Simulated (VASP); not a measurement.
# InAs(110): relaxation, ionisation energy and affinity, part 2 of 3

Where do the bulk band edges lie against the vacuum outside InAs(110)?

VASP 6.6.1; PBEsol; plane waves and PAW (In, As).

So far. Step 2 (Relaxing the bulk crystal): The run ended after 3 ionic steps, 0.012 eV below its first step, once forces and stress met EDIFFG = -0.02. Step 3 (Band edges of the bulk): The run ends at a pressure of -0.17 GPa.

### Step 4. Relaxing the slab

System of this step: InAs(110). The cell holds 18 atoms: 9 In and 9 As. Its edges and angles: a = 4.334 Å, b = 6.129 Å, c = 33.334 Å, α = 90.0°, β = 90.0°, γ = 90.0°. It derives from InAs. 9 layers, cut at this functional's lattice. Vacuum lies along c.

All atoms relax at the fixed cell.

File INCAR:

```
SYSTEM = InAs
PREC = Normal
ENCUT = 320
EDIFF = 1E-05
NELM = 120
ISMEAR = 0
SIGMA = 0.03
LREAL = Auto
ALGO = Fast
GGA = PS
NBANDS = 54
LORBIT = 11
LWAVE = .FALSE.
LCHARG = .FALSE.
KPAR = 2
NCORE = 2
LASPH = .TRUE.
IBRION = 2
NSW = 60
ISIF = 2
EDIFFG = -0.03
POTIM = 0.4
MAXMIX = 40
IDIPOL = 3
LDIPOL = .TRUE.
DIPOL = 0.5 0.5 0.5
```

File POSCAR:

```
InAs
1.0
    4.3336055564      0.0000000000      0.0000000000
    0.0000000000      6.1286437518      0.0000000000
    0.0000000000      0.0000000000     33.3344222255
In As
9 9
Direct
    0.0000000000      0.0000000000      0.2399921600
    0.5000000000      0.5000000000      0.3049941200
    0.0000000000      0.0000000000      0.3699960800
    0.5000000000      0.5000000000      0.4349980400
    0.0000000000      0.0000000000      0.5000000000
    0.5000000000      0.5000000000      0.5650019600
    0.0000000000      0.0000000000      0.6300039200
    0.5000000000      0.5000000000      0.6950058800
    0.0000000000      0.0000000000      0.7600078400
    0.0000000000      0.7500000000      0.3049941200
    0.5000000000      0.2500000000      0.2399921600
    0.0000000000      0.7500000000      0.4349980400
    0.5000000000      0.2500000000      0.3699960800
    0.0000000000      0.7500000000      0.5650019600
    0.5000000000      0.2500000000      0.5000000000
    0.0000000000      0.7500000000      0.6950058800
    0.5000000000      0.2500000000      0.6300039200
    0.5000000000      0.2500000000      0.7600078400
```

File KPOINTS:

```
Automatic mesh
0
Gamma
6 4 1
0 0 0
```

PAW data sets: In and As (PBE family, release 64).

On the command line:

```
$ mpirun -np 4 vasp_std
```

The log of the run:

```text
[banner, memory and clock lines left out]
running    4 mpi-ranks, on    1 nodes
 distrk:  each k-point on    2 cores,    2 groups
 distr:  one band on    2 cores,    1 groups

 POSCAR found type information on POSCAR InAs
 POSCAR found :  2 types and      18 ions
 [... a notice as in an earlier step ...]

 LDA part: xc-table for (Slater+PW92), standard interpolation
 POSCAR, INCAR and KPOINTS ok, starting setup
 FFT: planning ... GRIDC
 FFT: planning ... GRID_SOFT
 FFT: planning ... GRID
 WAVECAR not read
 entering main loop
       N       E                     dE             d eps       ncg     rms          rms(c)
DAV:   1     0.300406292471E+03    0.30041E+03   -0.17456E+04  1320   0.667E+02
DAV:   2    -0.359386654418E+02   -0.33634E+03   -0.32493E+03  1728   0.140E+02
DAV:   3    -0.745122611836E+02   -0.38574E+02   -0.38133E+02  1578   0.500E+01
DAV:   4    -0.761200583442E+02   -0.16078E+01   -0.16028E+01  1696   0.117E+01
DAV:   5    -0.761749591323E+02   -0.54901E-01   -0.54880E-01  1630   0.208E+00    0.135E+01
RMM:   6    -0.733632398411E+02    0.28117E+01   -0.32944E+00  1296   0.360E+00    0.746E+00
RMM:   7    -0.729435244418E+02    0.41972E+00   -0.40478E+00  1296   0.379E+00    0.175E+00
RMM:   8    -0.728737858336E+02    0.69739E-01   -0.69115E-01  1296   0.213E+00    0.511E-01
RMM:   9    -0.728515211566E+02    0.22265E-01   -0.44783E-02  1329   0.691E-01    0.331E-01
RMM:  10    -0.728525062924E+02   -0.98514E-03   -0.14726E-02  1442   0.308E-01    0.254E-01
RMM:  11    -0.728541450354E+02   -0.16387E-02   -0.24765E-03  1302   0.135E-01    0.162E-01
RMM:  12    -0.728540860006E+02    0.59035E-04   -0.24896E-03  1296   0.110E-01    0.374E-02
RMM:  13    -0.728550905171E+02   -0.10045E-02   -0.13783E-03  1334   0.763E-02    0.801E-02
RMM:  14    -0.728551080031E+02   -0.17486E-04   -0.27385E-04  1298   0.395E-02    0.171E-02
RMM:  15    -0.728552766526E+02   -0.16865E-03   -0.14029E-04  1275   0.271E-02    0.769E-03
RMM:  16    -0.728553458129E+02   -0.69160E-04   -0.30424E-05   960   0.138E-02    0.115E-02
RMM:  17    -0.728554126523E+02   -0.66839E-04   -0.25534E-05   931   0.109E-02    0.469E-03
RMM:  18    -0.728554413055E+02   -0.28653E-04   -0.71541E-06   868   0.534E-03    0.277E-03
RMM:  19    -0.728554741316E+02   -0.32826E-04   -0.64258E-06   866   0.476E-03    0.257E-03
RMM:  20    -0.728554969927E+02   -0.22861E-04   -0.11080E-06   509   0.258E-03    0.133E-03
RMM:  21    -0.728555104371E+02   -0.13444E-04   -0.58592E-07   490   0.231E-03    0.668E-04
RMM:  22    -0.728555193367E+02   -0.88997E-05   -0.64873E-07   493   0.228E-03
   1 F= -.72855519E+02 E0= -.72855519E+02  d E =-.728555E+02
 curvature:   0.00 expect dE= 0.000E+00 dE for cont linesearch  0.000E+00
 trial: gam= 0.00000 g(F)=  0.289E+00 g(S)=  0.000E+00 ort = 0.000E+00 (trialstep = 0.100E+01)
 search vector abs. value=  0.289E+00
 bond charge predicted
       N       E                     dE             d eps       ncg     rms          rms(c)
DAV:   1    -0.731007965376E+02   -0.24529E+00   -0.26142E+00  1436   0.437E+00    0.561E-01
RMM:   2    -0.731101808917E+02   -0.93844E-02   -0.14432E-01  1300   0.988E-01    0.539E-01
RMM:   3    -0.731141504954E+02   -0.39696E-02   -0.22365E-02  1299   0.421E-01    0.143E-01
RMM:   4    -0.731145856201E+02   -0.43512E-03   -0.43031E-03  1328   0.187E-01    0.878E-02
RMM:   5    -0.731146043533E+02   -0.18733E-04   -0.13756E-03  1336   0.986E-02    0.279E-02
RMM:   6    -0.731146673722E+02   -0.63019E-04   -0.31653E-04  1347   0.490E-02    0.914E-03
RMM:   7    -0.731146807972E+02   -0.13425E-04   -0.61219E-05  1091   0.217E-02    0.659E-03
RMM:   8    -0.731146834511E+02   -0.26539E-05   -0.99472E-06   877   0.894E-03
   2 F= -.73114683E+02 E0= -.73114683E+02  d E =-.259164E+00
[... from here on, the cycles between the ionic steps are left out ...]
   3 F= -.73531834E+02 E0= -.73531834E+02  d E =-.676314E+00
   4 F= -.73559674E+02 E0= -.73559674E+02  d E =-.704155E+00
   5 F= -.73826435E+02 E0= -.73826435E+02  d E =-.266760E+00
   6 F= -.74036527E+02 E0= -.74036527E+02  d E =-.476853E+00
   7 F= -.74042034E+02 E0= -.74042034E+02  d E =-.482360E+00
   8 F= -.74100474E+02 E0= -.74100474E+02  d E =-.584397E-01
   9 F= -.74101190E+02 E0= -.74101190E+02  d E =-.591558E-01
  10 F= -.74116158E+02 E0= -.74116158E+02  d E =-.149683E-01
  11 F= -.74122102E+02 E0= -.74122102E+02  d E =-.209121E-01
  12 F= -.74132102E+02 E0= -.74132102E+02  d E =-.100000E-01
  13 F= -.74134897E+02 E0= -.74134897E+02  d E =-.127956E-01
  14 F= -.74140780E+02 E0= -.74140780E+02  d E =-.588278E-02
  15 F= -.74141139E+02 E0= -.74141139E+02  d E =-.624122E-02
  16 F= -.74144212E+02 E0= -.74144212E+02  d E =-.307348E-02
  17 F= -.74144563E+02 E0= -.74144563E+02  d E =-.342426E-02
  18 F= -.74144324E+02 E0= -.74144324E+02  d E =-.318508E-02
  19 F= -.74144639E+02 E0= -.74144639E+02  d E =-.350086E-02
  20 F= -.74146880E+02 E0= -.74146880E+02  d E =-.224024E-02
  21 F= -.74147037E+02 E0= -.74147037E+02  d E =-.239784E-02
  22 F= -.74147826E+02 E0= -.74147826E+02  d E =-.789173E-03
  23 F= -.74147880E+02 E0= -.74147880E+02  d E =-.843158E-03
  24 F= -.74148412E+02 E0= -.74148412E+02  d E =-.531361E-03
  25 F= -.74148739E+02 E0= -.74148739E+02  d E =-.858589E-03
  26 F= -.74149398E+02 E0= -.74149398E+02  d E =-.658770E-03
  27 F= -.74149482E+02 E0= -.74149482E+02  d E =-.743247E-03
 curvature:  -4.79 expect dE=-0.762E-03 dE for cont linesearch -0.291E-05
 ZBRENT: extrapolating
 opt :   2.2624  next Energy=   -74.149485 (dE=-0.746E-03)
 bond charge predicted
       N       E                     dE             d eps       ncg     rms          rms(c)
DAV:   1    -0.741494901369E+02   -0.15238E-04   -0.36085E-04  1626   0.560E-02    0.535E-03
RMM:   2    -0.741494924192E+02   -0.22823E-05   -0.25691E-05   822   0.143E-02
  28 F= -.74149492E+02 E0= -.74149492E+02  d E =-.753352E-03
 curvature:  -4.02 expect dE=-0.589E-03 dE for cont linesearch -0.383E-06
 trial: gam= 0.00416 g(F)=  0.146E-03 g(S)=  0.000E+00 ort = 0.156E-04 (trialstep = 0.168E+01)
 search vector abs. value=  0.147E-03
 reached required accuracy - stopping structural energy minimisation
```

Run time: 6.4 min. Hardware: 4 MPI ranks of Intel Xeon Platinum 8488C (Sapphire Rapids), shared host; peak memory 1.1 GiB.

From OUTCAR (step 4):

```text
  LATTYP: Found a simple orthorhombic cell.
 ALAT       =     4.3336055564
 B/A-ratio  =     1.4142135624
 C/A-ratio  =     7.6920757535

 Subroutine GETGRP returns: Found  4 space group operations
 (whereof  4 operations were pure point group operations)

The static configuration has the point symmetry C_2v.

 Found     12 irreducible k-points:

   k-points           NKPTS =     12   k-points in BZ     NKDIM =     12   number of bands    NBANDS=     54

   dimension x,y,z NGX =    20 NGY =   28 NGZ =  150
   dimension x,y,z NGXF=    40 NGYF=   56 NGZF=  300

   ENCUT  =  320.0 eV  23.52 Ry    4.85 a.u.   6.32  8.94 48.62*2*pi/ulx,y,z

   NELECT =      72.0000    total number of electrons

 dipolmoment           0.000000      0.000000      0.000000 electrons x Angstroem

 E-fermi :  -0.2286

 k-point     1 :       0.0000    0.0000    0.0000
  band No.  band energies     occupation
    ...
     32      -0.6363      2.00000
     33      -0.6287      2.00000
     34      -0.5616      2.00000
     35      -0.4504      2.00000
     36      -0.3620      2.00000
     37      -0.0376      0.00000
     38       0.7164      0.00000
     39       1.1599      0.00000
     40       1.2288      0.00000
     41       1.3582      0.00000
    ...

 k-point     2 :       0.1667    0.0000    0.0000
  band No.  band energies     occupation
    ...
     32      -1.3637      2.00000
     33      -1.1272      2.00000
     34      -1.0823      2.00000
     35      -0.8693      2.00000
     36      -0.6707      2.00000
     37       1.0521      0.00000
     38       1.5108      0.00000
     39       1.5152      0.00000
     40       1.7827      0.00000
     41       1.9546      0.00000
    ...

  Total       -2.5223002     -1.4216250     -0.3542236      0.0000000      0.0000000      0.0000000
  in kB       -4.5645784     -2.5726988     -0.6410346      0.0000000      0.0000000      0.0000000
  external PRESSURE =      -2.5927706 kB  Pullay stress =       0.0000000 kB

  energy-cutoff  :      320.00
  volume of cell :      885.33
      direct lattice vectors                 reciprocal lattice vectors
     4.333605556  0.000000000  0.000000000     0.230754735  0.000000000  0.000000000
     0.000000000  6.128643752  0.000000000     0.000000000  0.163168238  0.000000000
     0.000000000  0.000000000 33.334422225     0.000000000  0.000000000  0.029999020

 POSITION                                       TOTAL-FORCE (eV/Angst)
 -----------------------------------------------------------------------------------
      0.00000      0.37667      8.51503         0.000000     -0.010018      0.006802
      2.16680      2.97200     10.05460         0.000000     -0.007782      0.026881
      0.00000      6.06828     12.38131         0.000000      0.000806     -0.007547
      2.16680      2.99065     14.47850        -0.000000      0.002118     -0.004859
      0.00000      6.07524     16.66721         0.000000     -0.013695     -0.000000
      2.16680      2.99065     18.85592        -0.000000      0.002118      0.004859
      4.33361      6.06828     20.95312         0.000000      0.000806      0.007547
      2.16680      2.97200     23.27982         0.000000     -0.007782     -0.026881
      0.00000      0.37667     24.81939         0.000000     -0.010018     -0.006802
      0.00000      4.50603     10.21220         0.000000      0.011120      0.001596
      2.16680      1.64957      7.74069        -0.000000      0.001804     -0.006067
      0.00000      4.51999     14.52144         0.000000      0.018321     -0.003731
      2.16680      1.48533     12.29348         0.000000     -0.010797     -0.012348
      0.00000      4.51999     18.81298         0.000000      0.018321      0.003731
      2.16680      1.47765     16.66721         0.000000      0.002552     -0.000000
      0.00000      4.50603     23.12222         0.000000      0.011120     -0.001596
      2.16680      1.48533     21.04095         0.000000     -0.010797      0.012348
      2.16680      1.64957     25.59373        -0.000000      0.001804      0.006067
 -----------------------------------------------------------------------------------
    total drift:                                0.000000     -0.016423     -0.000005

  FREE ENERGIE OF THE ION-ELECTRON SYSTEM (eV)
  ---------------------------------------------------
  free  energy   TOTEN  =       -74.1494924192 eV

  energy  without entropy=      -74.1494924192  energy(sigma->0) =      -74.14949242

 vacuum level on the upper side and lower side of the slab         4.283         4.283

 total charge
# of ion       s       p       d       tot
------------------------------------------
    1        1.272   1.164   0.147   2.584
    2        1.202   1.334   0.188   2.724
    3        1.205   1.339   0.188   2.732
    4        1.205   1.341   0.190   2.735
    5        1.205   1.349   0.191   2.745
    6        1.205   1.341   0.190   2.735
    7        1.205   1.339   0.188   2.732
    8        1.202   1.334   0.188   2.724
    9        1.272   1.164   0.147   2.584
   10        1.231   1.535   0.017   2.784
   11        1.275   1.442   0.017   2.733
   12        1.229   1.541   0.017   2.787
   13        1.231   1.530   0.017   2.777
   14        1.229   1.541   0.017   2.787
   15        1.229   1.537   0.017   2.783
   16        1.231   1.535   0.017   2.784
   17        1.231   1.530   0.017   2.777
   18        1.275   1.442   0.017   2.733
--------------------------------------------------
tot         22.132  25.337   1.770  49.239

[... 1 part as in an earlier step ...]

[... 7 further parts left out ...]
```

The gap is read on the k-mesh alone, so it is an upper bound where the band edges lie off the mesh. The run keeps the 4 symmetry operations of its start, so it cannot find a distortion of lower symmetry.

Step by step (22 of 28):

```tsv
step	energy less that of the first step (eV)	largest force (eV/Å)
1	0.0000	1.3937
2	-0.2592	1.2129
4	-0.7042	0.9149
5	-0.9709	0.7094
6	-1.1810	0.5596
7	-1.1865	0.4845
9	-1.2457	0.1998
10	-1.2606	0.1470
11	-1.2666	0.1167
13	-1.2794	0.1303
14	-1.2853	0.0457
15	-1.2856	0.0585
16	-1.2887	0.0500
18	-1.2888	0.0862
19	-1.2891	0.0621
20	-1.2914	0.0401
22	-1.2923	0.0340
23	-1.2924	0.0427
24	-1.2929	0.0425
25	-1.2932	0.0584
27	-1.2940	0.0309
28	-1.2940	0.0280
```

The atoms that moved most (Å):

```tsv
atom	dx	dy	dz	length
In1	0.000	0.377	0.515	0.638
In9	0.000	0.377	-0.515	0.638
As18	0.000	0.117	0.259	0.285
As11	0.000	0.117	-0.259	0.285
In8	0.000	-0.092	0.112	0.145
In2	0.000	-0.092	-0.112	0.145
As10	0.000	-0.090	0.045	0.101
As16	0.000	-0.090	-0.045	0.101
```

Final coordinates:

```xyz
18
Lattice="4.3336 0.0000 0.0000 0.0000 6.1286 0.0000 0.0000 0.0000 33.3344" Properties=species:S:1:pos:R:3
In    0.0000    0.3767    8.5150
In    2.1668    2.9720   10.0546
In    0.0000   -0.0604   12.3813
In    2.1668    2.9907   14.4785
In    0.0000   -0.0534   16.6672
In    2.1668    2.9907   18.8559
In    0.0000   -0.0604   20.9531
In    2.1668    2.9720   23.2798
In    0.0000    0.3767   24.8194
As    0.0000    4.5060   10.2122
As    2.1668    1.6496    7.7407
As    0.0000    4.5200   14.5214
As    2.1668    1.4853   12.2935
As    0.0000    4.5200   18.8130
As    2.1668    1.4777   16.6672
As    0.0000    4.5060   23.1222
As    2.1668    1.4853   21.0409
As    2.1668    1.6496   25.5937
```

Numbers from this step:

```yaml
electronic_steps: 192
electrons: 72
free_energy_toten: -74.1495 eV
fermi_energy: -0.2286 eV
metallic: no
dipole_moment: 0, 0, 0 e·Å
gap_on_the_k_mesh: 0.3244 eV
least_direct_gap_on_the_k_mesh: 0.3244 eV
```

The run ended after 28 ionic steps, 1.294 eV below its first step, once the forces on the free atoms met EDIFFG = -0.03.

[end of part 2 of 3]

[Lines on the potential files, build, host, timing and source positions are cut from VASP's logs without a mark.]

[Logs are printed without paths, hosts, clocks, repeated set-up lines and the standing remarks that a program may print on its own settings, such as how far it seeks lower states.]

[Hosts, paths, dates, database ids (printed as entryN), source tags and the programs' standing remarks are cut or masked in the printed files.]

[Runs that stopped without an error message from VASP are left out.]

[In band tables of VASP the shares of atoms and orbitals are scaled to a sum of 1 inside the atoms' spheres.]
